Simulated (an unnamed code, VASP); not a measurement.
# Li2Mo (Li2Mo in the C11b ordering) in two plane-wave programs, part 2 of 2

Aim: how closely do two programs agree when they are given the same cell, functional and k mesh? The cell is generated by rule, not measured, and may not be a known phase. Of the first pair: The two relaxations start from unlike cells of this crystal (the structure described is the unnamed code's start), so only their ends are compared.

VASP 6.6.1 and the unnamed code.

So far: The structure; VASP: relaxation of cell and atoms, PBEsol, pair 1; the unnamed code: relaxation of cell and atoms, PBEsol, pair 1; Side by side.

**5. VASP: relaxation of cell and atoms, PBEsol, pair 2**

Level of this step: PBEsol; plane waves and PAW (Mo_sv, Li_sv); invented cell (VASP).

The relaxed volume is the usual yardstick between codes: in a stiff, nearly cubic crystal its relative difference is about their pressure difference at one cell divided by the bulk modulus. Its start cell is another than that of the pair before, and may be another structure of the material.

Contents of INCAR:

```
SYSTEM = Li2Mo
PREC = Accurate
ENCUT = 750
EDIFF = 1E-07
NELM = 120
ISMEAR = 1
SIGMA = 0.2
LREAL = .FALSE.
ALGO = Normal
GGA = PS
NBANDS = 16
LASPH = .TRUE.
LORBIT = 11
LWAVE = .FALSE.
LCHARG = .FALSE.
ISIF = 3
IBRION = 2
NSW = 80
EDIFFG = -0.005
GGA_COMPAT = .FALSE.
NELMIN = 4
KPAR = 2
```

Contents of POSCAR:

```
Li2Mo
1.0
    2.5304440000      0.0000000000     -0.0000010000
    0.0000000000      2.5304440000     -0.0000010000
    1.2652260000      1.2652260000      7.2437220000
Mo Li
1 2
Direct
    0.0000000000      0.0000000000      0.0000000000
    0.6587773649      0.6587773649      0.6824452702
    0.3412226351      0.3412226351      0.3175547298
```

Contents of KPOINTS:

```
Automatic mesh
0
Gamma
12 12 12
0 0 0
```

Potentials, in the order of the species: Mo_sv and Li_sv (PBE family, release 64).

Launch:

```bash
$ mpirun -np 2 vasp_std
```

Numbers of over 12 decimals in the logs are rounded to 6 here.

What it wrote:

```text
[banner, memory and clock lines left out]
running    2 mpi-ranks, on    1 nodes
[...]
[... a notice as in an earlier step ...]

 LDA part: xc-table for (Slater+PW92), standard interpolation
 POSCAR, INCAR and KPOINTS ok, starting setup
[...]
entering main loop
       N       E                     dE             d eps       ncg     rms          rms(c)
DAV:   1     0.177396172311E+03    0.17740E+03   -0.12165E+04  5224   0.165E+03
DAV:   2    -0.582699599228E+01   -0.18322E+03   -0.17898E+03  6520   0.406E+02
DAV:   3    -0.152876557986E+02   -0.94607E+01   -0.93833E+01  9880   0.634E+01
DAV:   4    -0.154722511212E+02   -0.18460E+00   -0.18397E+00  5696   0.105E+01
[...]
DAV:  11    -0.146943262235E+02   -0.43130E-05   -0.26625E-05  7296   0.382E-02    0.182E-02
DAV:  12    -0.146943271464E+02   -0.92284E-06   -0.69836E-06  6816   0.268E-02    0.279E-03
DAV:  13    -0.146943270513E+02    0.95010E-07   -0.29125E-07  6760   0.475E-03
   1 F= -.14694327E+02 E0= -.14692847E+02  d E =-.146943E+02
[... from here on, the cycles between the ionic steps are left out ...]
   2 F= -.14694341E+02 E0= -.14692856E+02  d E =-.142831E-04
   3 F= -.14694341E+02 E0= -.14692857E+02  d E =-.143210E-04
   4 F= -.14694341E+02 E0= -.14692857E+02  d E =-.143341E-04
   5 F= -.14694345E+02 E0= -.14692859E+02  d E =-.405425E-05
   6 F= -.14694355E+02 E0= -.14692861E+02  d E =-.132228E-04
[...]
reached required accuracy - stopping structural energy minimisation
```

Hardware: 2 MPI ranks of Intel Xeon Platinum 8488C (Sapphire Rapids), shared host.

Parts of OUTCAR (step 5):

```text
  Total       -0.0003105     -0.0003105     -0.0012520     -0.0000000     -0.0000000     -0.0000000
  in kB       -0.0107231     -0.0107231     -0.0432333     -0.0000000     -0.0000000     -0.0000000
  external PRESSURE =      -0.0215598 kB  Pullay stress =       0.0000000 kB

 POSITION                                       TOTAL-FORCE (eV/Angst)
 -----------------------------------------------------------------------------------
      0.00000      0.00000     -0.00000         0.000000      0.000000      0.000000
      2.53130      2.53130      4.93990        -0.000000     -0.000000     -0.002997
      1.26565      1.26565      2.30103         0.000000      0.000000      0.002997
 -----------------------------------------------------------------------------------
    total drift:                               -0.000000     -0.000000     -0.000000

  FREE ENERGIE OF THE ION-ELECTRON SYSTEM (eV)
  ---------------------------------------------------
  free  energy   TOTEN  =       -14.6943546083 eV

  energy  without entropy=      -14.6898725309  energy(sigma->0) =      -14.69286058

[... 1 part as in an earlier step ...]

[... 3 further parts left out ...]
[key lines of the parts left out:]
E-fermi :   4.6797
```

**6. The unnamed code: relaxation of cell and atoms, PBEsol, pair 2**

The same cell, functional, mesh and smearing now go to the unnamed code, which takes its cutoff from its data sets.

The cell is taken from a series of runs on this material, whose earlier steps may have relaxed, scaled, displaced or heated it; both programs get it as it stands.

Contents of input.yaml:

```yaml
crystal:
  lattice:
    - [2.5304439416, 0.0, -1.2462e-06]
    - [0.0, 2.5304439416, -1.2462e-06]
    - [1.2652255382, 1.2652255382, 7.2437220262]
  atoms:
    - { symbol: Mo, position: [0.0, 0.0, 0.0] }
    - { symbol: Li, position: [0.6587773667, 0.6587773667, 0.6824452667] }
    - { symbol: Li, position: [0.3412226333, 0.3412226333, 0.3175547333] }
kpoints:
  mp_grid: { grid: [12, 12, 12] }
hamiltonian:
  xc: pbesol
scf:
  occupations: { method: methfessel_paxton, width: 0.2 }
output:
  forces: true
  stress: true
  eigenvalues: true
relax:
  adjacent_minimum: "off"
  f_tol: 0.001
  max_steps: 60
  cell: { stress_tol: 0.01 }
```

Launch:

```bash
$ dft run input.yaml --threads 4 --pin off --max-ram 8192MiB --backend cpu --events-out ev --progress --plain --runs-dir out
```

What it wrote:

```text
[...]
Crystal: 3 atoms, lattice volume = 46.383 Å³
Basis set: ecut = 420 eV, 905 PW (Γ), exchange–correlation on 36×36×100 points (8 copies of the dense FFT grid, shifted against one another)
Bands: 14, of which v1, the nominal top of the filled ones, is band 10 counted from 1 (9 counted from 0)
Symmetry: 16 space group operations
[...]
k-points: 163 of 1728
[...]
--- Relaxed structure (4 steps of the walk, 3 accepted, 1 SCFs on fresh bases) ---
[...]
cell:  # Å, volume = 46.3808 Å³
    - [2.529767, -3.067831652468542e-13, -1.2458650075332975e-6]
    - [-3.067831652468768e-13, 2.529767, -1.2458650075333432e-6]
    - [1.264887, 1.264887, 7.247323]
  atoms:
    - { symbol: Mo, position: [0, 0, 0] }
    - { symbol: Li, position: [0.658868, 0.658868, 0.682264] }
    - { symbol: Li, position: [0.341132, 0.341132, 0.317736] }
[key lines of the parts left out:]
SCF converged after 5 iterations
Free energy (F): -5302.439799 eV
Fermi energy:    7.899597 eV
P = ⅓ Tr σ = -0.0022 GPa (-0.022 kbar)
```

It took 4.5 s on 4 threads of Intel Xeon 6975P-C (Granite Rapids), shared host; peak memory 0.49 GiB.

**7. Comparison**

The two programs side by side:

| quantity | unnamed code | VASP | difference |
| --- | --- | --- | --- |
| volume (Å³) | 46.38 | 46.40 | -0.03 % |
| edge a after relaxation, in the typed setting (Å) | 2.530 | 2.531 | -0.06 % |
| edge c after relaxation, in the typed setting (Å) | 7.465 | 7.459 | +0.08 % |

**8. VASP: zone-centre phonons, PBEsol**

Second derivatives magnify differences that forces hide, and they need a tight electronic threshold.

Contents of INCAR:

```
SYSTEM = Li2Mo
PREC = Accurate
ENCUT = 750
EDIFF = 1E-08
NELM = 120
ISMEAR = 1
SIGMA = 0.2
LREAL = .FALSE.
ALGO = Normal
GGA = PS
NBANDS = 16
LASPH = .TRUE.
LORBIT = 11
LWAVE = .FALSE.
LCHARG = .FALSE.
ISIF = 2
IBRION = 8
GGA_COMPAT = .FALSE.
KPAR = 2
```

Contents of POSCAR:

```
Li2Mo
1.0
    2.5297668442      0.0000000000     -0.0000012459
    0.0000000000      2.5297668442     -0.0000012459
    1.2648869913      1.2648869913      7.2473228763
Mo Li
1 2
Direct
    0.0000000000      0.0000000000      0.0000000000
    0.6588678520      0.6588678520      0.6822642961
    0.3411321480      0.3411321480      0.3177357039
```

Contents of KPOINTS:

```
Automatic mesh
0
Gamma
6 6 6
0 0 0
```

Launch:

```bash
$ mpirun -np 2 vasp_std
```

What it wrote:

```text
[... set-up lines as in an earlier step ...]
 entering main loop
       N       E                     dE             d eps       ncg     rms          rms(c)
DAV:   1     0.179514118584E+03    0.17951E+03   -0.12194E+04   960   0.166E+03
DAV:   2    -0.581002849020E+01   -0.18532E+03   -0.18042E+03  1184   0.412E+02
DAV:   3    -0.153777537713E+02   -0.95677E+01   -0.95035E+01  1816   0.634E+01
DAV:   4    -0.155290145339E+02   -0.15126E+00   -0.15111E+00  1048   0.991E+00
[...]
DAV:  15    -0.148457333564E+02    0.18160E-07   -0.55558E-08  1064   0.132E-03    0.183E-04
DAV:  16    -0.148457333432E+02    0.13193E-07   -0.33407E-09   624   0.454E-04    0.669E-05
DAV:  17    -0.148457333406E+02    0.26448E-08   -0.90904E-10   552   0.189E-04
   1 F= -.14845733E+02 E0= -.14846371E+02  d E =0.191222E-02
 Linear response reoptimize wavefunctions to high precision
DAV:   1    -0.148457333400E+02    0.55843E-09   -0.18676E-10   616   0.972E-05
DAV:   2    -0.148457333400E+02    0.23647E-10   -0.66084E-11   512   0.517E-05
 Linear response DOF=           4
 Linear response progress:
[...]
RMM:  19    -0.182696723864E+00   -0.10114E-05   -0.43137E-05  4590   0.720E-03    0.228E-04
RMM:  20    -0.182697003872E+00   -0.28001E-06   -0.36185E-05  4680   0.683E-03    0.263E-04
RMM:  21    -0.182699936407E+00   -0.29325E-05   -0.30915E-05  5364   0.664E-03    0.232E-04
 first order change of Fermi-energy  -0.14925E-03
 force on displaced ion       2 direction 1 :  -0.968   0.000   0.004
 Linear response progress:
  Degree of freedom:   4/  4
       N       E                     dE             d eps       ncg     rms          rms(c)
RMM:   1    -0.174565643281E+00   -0.17457E+00    0.50445E+00  1285   0.192E+01
RMM:   2    -0.184145596761E+00   -0.95800E-02   -0.29777E-02  1675   0.115E+00    0.101E-01
RMM:   3    -0.184084819685E+00    0.60777E-04   -0.61103E-03  1794   0.483E-01    0.969E-02
RMM:   4    -0.183902686217E+00    0.18213E-03   -0.14468E-03  1904   0.254E-01    0.137E-02
[...]
RMM:  28    -0.184100668899E+00   -0.10320E-06   -0.24032E-05  1360   0.105E-03    0.829E-05
RMM:  29    -0.184100732586E+00   -0.63686E-07   -0.22805E-05  1117   0.100E-03    0.882E-05
RMM:  30    -0.184100807204E+00   -0.74618E-07   -0.21648E-05  1301   0.961E-04    0.929E-05
 first order change of Fermi-energy   0.50346E-01
 force on displaced ion       2 direction 3 :  -0.000  -0.000  -2.804
 Linear response finished
```

OUTCAR, selected parts (step 8):

```text
  Total       -0.1375095     -0.1375095      0.0376448      0.0000000      0.0000001      0.0000001
  in kB       -4.7501190     -4.7501190      1.3003993      0.0000000      0.0000030      0.0000030
  external PRESSURE =      -2.7332796 kB  Pullay stress =       0.0000000 kB

 POSITION                                       TOTAL-FORCE (eV/Angst)
 -----------------------------------------------------------------------------------
      0.00000      0.00000      0.00000         0.000000      0.000000     -0.000000
      2.52977      2.52977      4.94459        -0.000000     -0.000000     -0.043390
      1.26488      1.26488      2.30273         0.000000      0.000000      0.043390
 -----------------------------------------------------------------------------------
    total drift:                                0.000000      0.000000      0.000000

[... 1 part as in an earlier step ...]

[... 1 further part left out ...]
```

**9. The unnamed code: zone-centre phonons, PBEsol**

The same cell, functional, mesh and smearing now go to the unnamed code, which takes its cutoff from its data sets.

The cell is taken from a series of runs on this material, whose earlier steps may have relaxed, scaled, displaced or heated it; both programs get it as it stands.

Contents of input.yaml:

```yaml
crystal:
  lattice:
    - [2.5297668442, 0.0, -1.2459e-06]
    - [0.0, 2.5297668442, -1.2459e-06]
    - [1.2648869913, 1.2648869913, 7.2473228763]
  atoms:
    - { symbol: Mo, position: [0.0, 0.0, 0.0] }
    - { symbol: Li, position: [0.658867852, 0.658867852, 0.6822642961] }
    - { symbol: Li, position: [0.341132148, 0.341132148, 0.3177357039] }
kpoints:
  mp_grid: { grid: [6, 6, 6] }
hamiltonian:
  xc: pbesol
scf:
  occupations: { method: methfessel_paxton, width: 0.2 }
output:
  eigenvalues: true
phonons:
  method: dfpt
  qmesh: [2, 2, 2]
  temperatures: { t_max: 1000, t_step: 50 }
  qpath:
    path:
      - [[0.0, 0.0, 0.0], [0.5, 0.5, 0.5], [0.5, 0.5, 0.75], [0.5, 0.0, 0.5], [0.0, 0.0, 0.0], [0.0, 0.0, 0.5], [0.48476945, 0.0, 0.74238472]]
      - [[0.51523055, 0.0, 0.25761528], [0.0, 0.0, 0.0]]
      - [[0.5, 0.5, 0.5], [0.51523055, 0.48476945, 0.5]]
      - [[0.48476945, 0.48476945, 0.98476945], [0.0, 0.0, 0.5]]
    npoints: 10
```

Launch:

```bash
$ dft run input.yaml --threads 4 --pin off --max-ram 8192MiB --backend cpu --events-out ev --progress --plain --runs-dir out
```

What it wrote:

```text
[...]
largest difference from the sums on the solved wave vectors: F 7.35e-2 eV, S 1.36e-4 and C_V 6.27e-5 eV/K
  zero-point energy: 0.143574 eV/cell   skipped modes (ω ≤ 0): 243, of them read as no rigid motion or as one in doubt: 240 (1.462e-1 modes/cell left out, lowest -37.46 cm⁻¹)   left out of the sums: 1.63e-2 of the cell's modes: C_V's classical limit lies that fraction below 3 k_B per atom; for a crystal, a wire or a layer, F and S can be off by more, and a phonons.interpolated_qmesh denser along its periods is the remedy for the sampling
[key lines of the parts left out:]
SCF converged after 10 iterations
Free energy (F): -5302.591142 eV
Fermi energy:    7.792044 eV
```

The job ended after 24 s (4 threads of Intel Xeon 6975P-C (Granite Rapids), shared host; peak memory 0.6 GiB).

**10. Differences**

What differs besides the data sets and the points named for the pairs above, as far as they apply: VASP's run holds the zone centre alone. Total energies have different zeros and are not compared.

The two programs side by side:

| quantity | unnamed code | VASP | difference |
| --- | --- | --- | --- |
| optical mode 1 to 2 (cm⁻¹) | 192.6 | 198.4 | -2.92 % |
| optical mode 3 to 4 (cm⁻¹) | 193.0 | 201.1 | -4.02 % |
| optical mode 5 (cm⁻¹) | 310.3 | 311.1 | -0.25 % |
| optical mode 6 (cm⁻¹) | 362.8 | 364.7 | -0.54 % |

Modes are paired by rising frequency, not by their patterns, so a pair may set unlike modes beside each other; they are those without the splitting of longitudinal modes.

**11. Results**

```yaml
difference_in_volume_relaxation_of_cell_and_atoms_pbesol_pair_1: -0.43 %
difference_in_edge_c_after_relaxation_in_the_typed_setting_relaxation_of_cell_and_atoms_pbesol_pair_2: 0.079 %
r_m_s_difference_of_the_optical_zone_centre_modes_each_program_s_sorted_by_frequency_zone_centre_phonons_pbesol: 5.8 cm⁻¹
difference_in_optical_mode_3_to_4_zone_centre_phonons_pbesol: -4.0 %
```

The difference in volume is -0.43 % (relaxation of cell and atoms, PBEsol, pair 1), within the 1.2 % picked in this series as the mark of a large difference, as far as the stopping tolerances let one tell. Among the rows given in per cent, the largest difference of the zone-centre phonons, PBEsol pair is in optical mode 3 to 4, -4.0 %. 1 further pair of this series is not shown here. Such differences can come from data sets, numerical settings and the points named under the comparisons, not from the functional's error against experiment.

[Lines on the potential files, build, host, timing and source positions are cut from VASP's logs without a mark.]

[Logs are printed without paths, hosts, clocks, repeated set-up lines and the standing remarks that a program may print on its own settings, such as how far it seeks lower states.]

[Hosts, paths, dates, database ids (printed as entryN), source tags and the programs' standing remarks are cut or masked in the printed files.]

[VASP runs that did not converge can be left out without a line of their own.]
